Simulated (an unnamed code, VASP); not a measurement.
# Cross-check of WS2 (2H-WS2 bilayer, 2H (AA')) between VASP and the unnamed code

One calculation is typed for both programs; each brings its own data sets. How far apart do they land? Of the first pair: The structure shown is the start of the unnamed-code relaxation below; VASP solves that cell, so the two are compared at the walk's first step.

Main program and level: unnamed code; plane waves, with VASP 6.6.1 beside it; r2SCAN with D4.

## Step 1: The structure

The cell holds 6 atoms: 4 S and 2 W. Its edges and angles: a = 3.180 Å, b = 3.180 Å, c = 43.702 Å, α = 90.0°, β = 90.0°, γ = 120.0°. Vacuum lies along c. The height across the vacuum is the one that the program set for its solve, not the one typed.

## Step 2: unnamed code: relaxation, r2SCAN with D4

The unnamed code runs on its default PAW (the set named soft_2) files.

The two programs are compared at the cell with which this relaxation starts, whose forces are those of its first step.

File input.yaml:

```yaml
crystal:
  lattice:
    - [3.18, 0.0, 0.0]
    - [-1.59, 2.753960784, 0.0]
    - [0.0, 0.0, 27.9512404648]
  atoms:
    - { symbol: S, position: [0.3333333333, 0.6666666667, 0.3219892874] }
    - { symbol: W, position: [0.0, 0.0, 0.3841622031] }
    - { symbol: S, position: [0.3333333333, 0.6666666667, 0.4463351188] }
    - { symbol: S, position: [0.0, 0.0, 0.5536648812] }
    - { symbol: W, position: [0.3333333333, 0.6666666667, 0.6158377969] }
    - { symbol: S, position: [0.0, 0.0, 0.6780107126] }
  periodic: [true, true, false]
kpoints:
  mp_grid: { grid: [12, 12, 1] }
hamiltonian:
  xc: r2scan
  dispersion: d4
scf:
  occupations: { method: fermi_dirac, width: 0.05 }
  convergence: { dr2_threshold: 1.0e-09 }
relax:
  f_tol: 0.004
  max_steps: 90
  cell: {}
output:
  write_potential: true
  write_density: true
  volumetric_format: npy
```

Run with:

```bash
> dft run input.yaml --threads 4 --pin off --max-ram 6144MiB --backend cpu --events-out ev --progress --plain --runs-dir out
```

Numbers of over 12 decimals in the logs are rounded to 6 here.

Log:

```text
Warning: crystal.periodic: the lattice vector that does not repeat stood 0.000° off the slab's normal, 27.951 Å along it as the deck builds it. The run solves the slab on a vector along the normal, 43.702 Å long, with every atom where it was (on the deck's vector they left 18.00 Å outside them, and the widest stretch free of ions among them is 3.00 Å). A fractional position that the run reports is one of the run's ce [...]
Warning: relax.cell: scf.convergence.dr2_threshold = 1e-9 eV is looser than the 1.50734076403e-10 eV advised for a relaxation that steers and ends on the stress (1e-10 eV for each atom of the cell: 6, times the square of relax.cell.stress_2d_tol = 0.05 N/m over 20.0 Å (the atoms' height at the walk's start and 5 Å past either face), 2.506e-2 GPa, over a crystal's default 0.05). What an SCF threshold leaves in a stress goes as its square root, and in the free energy as the threshold itself, and one threshold admits the most on a small cell: [figures from the program's tests cut] Set scf.convergence.dr2_threshold to 1.50734076403e-10 eV or tighter. [rest of the remark cut]
crystal.periodic: the lattice vector that does not repeat stood 0.000° off the slab's normal, 27.951 Å along it as the deck builds it. The run solves the slab on a vector along the normal, 43.702 Å long, with every atom where it was (on the deck's vector they left 18.00 Å outside them, and the widest stretch free of ions among them is 3.00 Å). A fractional position that the run reports is one of the run's cell, which [...]
Engine: dft, aarch64-unknown-linux-gnu
Pseudopotentials: kind: paw
Pseudopotential: S, paw, valence charge 6, recommended cutoff 500 eV (meta_gga), S.paw
Pseudopotential: W, paw, valence charge 14, recommended cutoff 500 eV (meta_gga), W.paw
Functional definition: r2SCAN
  parameter k0 = 0.174
  parameter k1 = 0.065
  parameter a1 = 4.9479
  exchange = r2scan_x(k0 = k0, k1 = k1, a1 = a1)
  correlation = r2scan_c
Crystal: 6 atoms, lattice volume = 382.729 Å³
[...]
SCF iter  10: F=-24424.030978 eV  HF=-24424.030978 eV  |F-HF|=2.95e-10  |Δ(HF+E_count)|=  2.62e-10  Δρ=8.81e-8  dr2=1.37e-10  dr2_τ=1.78e-12  ethr=1.92e-12  ⟨swp⟩=11.5  Hψ=5834  notcnv=0
SCF 6 converged in 10 iterations: F = -24424.030978 eV  dr2 = 1.37e-10
relax step   6: F+E_penalty+E_count = -24424.03097842 eV  Δ(F+E_penalty+E_count) = -1.794e-5 eV  max|allowed force component| = 2.978e-3 eV/Å  Δτ_max = 0.0045 Å  P = -0.029 N/m  Ω = 380.849 Å³  energy of the carried Pulay correction = +1.499e-4 eV  fix = [c, alpha, beta]  reactions: c -0.000 N/m  (10 SCF iters, accepted)
Initial wavefunctions: pseudopotential atomic-orbital guess (no wavefunctions were taken with the density)
iter 1 solved again at ethr=9.83e-8 eV; its pass at ethr=3.10e-3 eV (dr2=5.11e-5 eV) is discarded
SCF iter   1: F=—  HF=-24424.030731 eV  |F-HF|=—  |Δ(HF+E_count)|=         —  Δρ=5.88e-6  dr2=1.60e-8  dr2_τ=1.74e-7  ethr=9.83e-8  ⟨swp⟩=6.8  Hψ=8013  notcnv=0
eigensolver tolerance schedule: the retry pair's looser diagonalisation over-reported the residual by 3199.13 of it (diagonalisation noise at 0.11 of the residual, at the tolerance the schedule requests for it); recorded, not acted on — ethr = c·dr2/N_el stays at c = 1.0e-1
preconditioner: auto → Resta (q_TF=auto, 1.958 Å⁻¹)  ε∞=2.7  [insulator: Δε(μ)=1.537 eV  Ē_g=8.863 eV  σ=0.050 eV  W_gap=1.00  n_scr=26 (ndim 8)  ℏωp=11.4 eV  f_vac=0.701  D(μ)=0.00/eV (n_scr^D=0)  ε∞_Penn≈2.7  vacuum switching on, ρ_ref=5.7e-3 e/Å³]
SCF iter   2: F=—  HF=-24424.030825 eV  |F-HF|=—  |Δ(HF+E_count)|=   9.38e-5  Δρ=2.96e-6  dr2=6.44e-9  dr2_τ=5.33e-9  ethr=3.07e-11  ⟨swp⟩=6.3  Hψ=2569  notcnv=0
SCF iter   3: F=—  HF=-24424.030825 eV  |F-HF|=—  |Δ(HF+E_count)|=   6.86e-9  Δρ=1.25e-6  dr2=2.78e-9  dr2_τ=1.24e-9  ethr=1.24e-11  ⟨swp⟩=3.4  Hψ=1223  notcnv=0
SCF iter   4: F=-24424.030825 eV  HF=-24424.030825 eV  |F-HF|=2.26e-10  |Δ(HF+E_count)|=   1.17e-9  Δρ=2.01e-7  dr2=2.16e-10  dr2_τ=4.05e-11  ethr=1.92e-12  ⟨swp⟩=14.5  Hψ=6350  notcnv=0
SCF 7 converged in 4 iterations: F = -24424.030825 eV  dr2 = 2.16e-10
relax step   7: F+E_penalty+E_count = -24424.03082467 eV  Δ(F+E_penalty+E_count) = +1.538e-4 eV  max|allowed force component| = 2.987e-3 eV/Å  Δτ_max = 0.0000 Å  P = -0.031 N/m  Ω = 380.849 Å³  fix = [c, alpha, beta]  reactions: c -0.000 N/m  stress off target by 3.10e-2 N/m on what of the cell is left free  SCF on the basis re-selected at this cell (its energy is not comparable with the rows above)  (4 SCF iters)
basis re-selected at this cell: Δ(F+E_penalty+E_count) = +1.538e-4 eV, ΔP = -0.002 N/m vs the last step (what re-selecting the basis moved, of the pressure what is left beyond the Pulay correction that the steps carried, after the strain that the cell walked since its last selection, with what the two solves' SCF thresholds leave and, on support functions, any second-order correction that the steps lacked; it is no m [...]
WARN: The output density's exchange-correlation potential varies sharply where the density is thin. Do not read a vacuum level from v_tot or v_xc, or from such a field of the output density. On a cell that repeats whose density bears no net charge and no dipole along the vacuum's axis use v_es (v_loc + v_h of the components); under efield.dipole_correction with no amplitude use v_es + v_field, which holds any externa [...]
SCF converged after 4 iterations
Free energy (F): -24424.030825 eV
Harris-Foulkes:  -24424.030825 eV  (|F-HF|=2.26e-10)
Internal energy: -24424.030825 eV  (E = F + TS)
E sigma→0 (E₀):  -24424.030825 eV
Entropy (-TS):   -0.000000 eV (-0.000 meV/atom)
Fermi energy:    -4.779005 eV
--- Per-component energies (eV) ---
  E_band       = -1289.293798
  E_kinetic    = 1333.698267
  E_local      = -201658.573047  (includes V_loc(G=0)·N_el)
  E_nonlocal   = 115.502117
  E_hartree    = 100031.409894
  E_xc         = -866.736203
  E_vxc        = -900.311165  (∫ρ·V_xc dr)
  E_paw        = -19624.420430  (= ΣΔE_a)
  E_vpaw       = -287.201741  (= ΣTr[D̂ρ^β])
  E_aug_tail   = -0.000095  (compensation charges beyond the density's cutoff)
  E_vtau       = 44.769482  (kinetic-family band-sum trace: ∫τ·v_τ [+ j·A + Jᵃ·Aᵃ] dr)
  E_ewald      = 96247.476839
  E_disp       = -0.773200  (pairwise vdW)
  E_core_change = -1.614965  (= ΣΔE_core)
  E_smearing   = -0.000000  (= −TS)
  E_closure    = 0.000000  (closes the sum)
  Σ components = -24424.030825   (vs F -24424.030825, Δ=0.00e0)
--- Forces (eV/Å), atoms counted from 1 ---
  atom   1  S      0.00000000     0.00000000     0.00298665
  atom   2  W      0.00000000     0.00000000    -0.00074090
  atom   3  S      0.00000000    -0.00000000    -0.00226569
  atom   4  S      0.00000000     0.00000000     0.00226569
  atom   5  W     -0.00000000    -0.00000000     0.00074090
  atom   6  S     -0.00000000     0.00000000    -0.00298665
  max |Σ_I F_I| component: 9.25e-18 eV/Å
--- 2D stress c σ (N/m, compression-positive) ---
       -0.030997       0.000000      -0.000000
       -0.000000      -0.030997       0.000000
       -0.000000       0.000000      -0.000000
  P = ½ c Tr σ = -0.0310 N/m
--- Band table (eV; the first three rows and the last of 19) ---
  k-point 0: bands = ["-81.7886", "-81.7886", "-45.4312", "-45.4312", "-45.2655", "-45.2655", "-45.2655", "-45.2655", "-21.5026", "-21.4136", "-19.7902", "-19.6209", "-12.8212", "-12.3656", "-8.9764", "-8.9764", "-8.9707", "-8.9707", "-8.6412", "-7.6889", "-7.6889", "-7.6687", "-7.6687", "-7.6629", "-6.1243", "-5.5111", "-2.8222", "-2.8222", "-2.8147", "-2.8147", "-2.6973", "-2.6973"]
  k-point 1: bands = ["-81.7873", "-81.7873", "-45.4265", "-45.4265", "-45.2909", "-45.2909", "-45.2714", "-45.2714", "-21.3819", "-21.2930", "-19.7444", "-19.5805", "-12.6795", "-12.2241", "-9.2814", "-9.2720", "-8.9263", "-8.8610", "-8.8529", "-8.3405", "-7.8766", "-7.8545", "-7.5725", "-7.2431", "-6.1588", "-5.6619", "-2.9396", "-2.9005", "-2.9000", "-2.8439", "-2.8188", "-2.7350"]
  k-point 2: bands = ["-81.7837", "-81.7837", "-45.4137", "-45.4137", "-45.3596", "-45.3596", "-45.2874", "-45.2874", "-21.0382", "-20.9500", "-19.6144", "-19.4659", "-12.2966", "-11.8480", "-9.9940", "-9.9691", "-9.4920", "-9.0956", "-8.5438", "-8.5281", "-8.3150", "-8.2898", "-7.5939", "-7.2062", "-6.3609", "-6.1453", "-3.4365", "-3.1503", "-3.0566", "-2.9631", "-2.8782", "-2.7061"]
  k-point 18: bands = ["-81.7664", "-81.7664", "-45.5407", "-45.5407", "-45.5041", "-45.5041", "-45.3520", "-45.3520", "-18.8957", "-18.8957", "-18.7797", "-18.7797", "-12.0056", "-11.9411", "-11.5570", "-11.5570", "-10.6797", "-10.5833", "-10.0532", "-10.0532", "-9.3491", "-9.3491", "-8.4209", "-8.4209", "-5.9811", "-5.9001", "-3.9743", "-3.9743", "-2.6242", "-2.0849", "-1.6259", "-1.6259"]
  the weakly bound empty levels are not read free of the cell's end (no_gap_told)
--- Relaxed structure (6 steps of the walk, 6 accepted, 1 SCFs on fresh bases) ---
  F+E_penalty+E_count = -24424.03082467 eV   max|allowed force component| = 2.987e-3 eV/Å   (the final SCF, on the basis selected at the relaxed cell)
  cell:  # Å, volume = 380.8495 Å³
    - [3.172184, 0, 0]
    - [-1.586092, 2.747192, 0]
    - [0, 0, 43.702481]
  atoms:
    - { symbol: S, position: [0.333333, 0.666667, 0.212204] }
    - { symbol: W, position: [-4.513169618890642e-17, -2.7755575615628914e-17, 0.247920] }
    - { symbol: S, position: [0.333333, 0.666667, 0.283631] }
    - { symbol: S, position: [-4.532541776132798e-17, -2.7755575615628914e-17, 0.355949] }
    - { symbol: W, position: [0.333333, 0.666667, 0.391661] }
    - { symbol: S, position: [-4.944607246360286e-17, -2.7755575615628914e-17, 0.427376] }
```

The job ended after 87 s (4 threads of Arm Neoverse V1, shared host).

In the SCF lines HF is the Harris–Foulkes energy and dr2 the Hartree energy of the density residual, in eV; the loop may stop once dr2 is under the threshold and the program's other checks hold. Hψ counts applications of the Hamiltonian.

(Continued in part 2 of 2.)

[Lines on the potential files, build, host, timing and source positions are cut from VASP's logs without a mark.]

[Logs are printed without paths, hosts, clocks, repeated set-up lines and the standing remarks that a program may print on its own settings, such as how far it seeks lower states.]

[Hosts, paths, dates, database ids (printed as entryN), source tags and the programs' standing remarks are cut or masked in the printed files.]

[VASP runs that did not converge can be left out without a line of their own.]
